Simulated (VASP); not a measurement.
VASP ran on this input.

File KPOINTS:
```
Automatic
0
gamma
  6 6 6
```

### POSCAR
```
LaAg
1
    3.7485850000     0.0000000000     0.0000000000
    0.0000000000     3.7485850000     0.0000000000
    0.0000000000     0.0000000000     3.7587150000
La Ag
1 1
Direct
  0.5000000000   0.5000000000   0.5000000000
  0.0000000000   0.0000000000   0.0000000000
```

INCAR:
```
ALGO = Normal
EDIFF = 1E-6
ENCUT = 300
GGA_COMPAT = .FALSE.
ISIF = 2
ISMEAR = 0
LASPH = .TRUE.
LCHARG = .FALSE.
LMAXMIX = 6
LNONCOLLINEAR = .TRUE.
LORBIT = 11
LREAL = .FALSE.
LSORBIT = .TRUE.
LWAVE = .FALSE.
MAGMOM = 6*0.0
NELM = 100
PREC = Accurate
SIGMA = 0.1
SYSTEM = LaAg
```

POTCAR, in this order: La Ag (LDA.64 set). Program: vasp_ncl.

Question: Translate this LDA+SOC calculation to the unnamed code.

Answer: One equivalent input (not run):
Unnamed-code input:
```yaml
crystal:
  lattice:
    - [3.7485850, 0.0000000, 0.0000000]
    - [0.0000000, 3.7485850, 0.0000000]
    - [0.0000000, 0.0000000, 3.7587150]
  atoms:
    - { symbol: La, position: [0.5000000, 0.5000000, 0.5000000] }
    - { symbol: Ag, position: [0.0000000, 0.0000000, 0.0000000] }
kpoints:
  mp_grid: { grid: [6, 6, 6] }
hamiltonian:
  xc: lda
  pseudopotentials: { kind: paw }
magnetization: { noncollinear: true, spin_orbit: true }
scf:
  occupations: { method: gaussian, width: 0.1 }
  max_iter: 100
output: { forces: true, stress: true, eigenvalues: true }
```
Limits of the translation: each code has its own PAW files, so the cut-off isn't converted (ENCUT is set for VASP's; basis.ecutwfc is left out, and the unnamed code then takes the one that its files recommend); the unnamed code stops its SCF on the density residual and VASP on the energy change (EDIFF); the unnamed code's lda is the Perdew-Wang form, while the LDA potentials of VASP carry Perdew-Zunger's.

The structure comes from a computed database's LaAg entry (P4/mmm); how it stands against other phases isn't given here. The cell was not relaxed at this level. The run is one of a series of settings (GGA_COMPAT = .FALSE., LNONCOLLINEAR = .TRUE., LSORBIT = .TRUE., MAGMOM = 0.0 0.0 0.0 0.0 0.0 0.0, program vasp_ncl against the base run), some of them coarse on purpose.
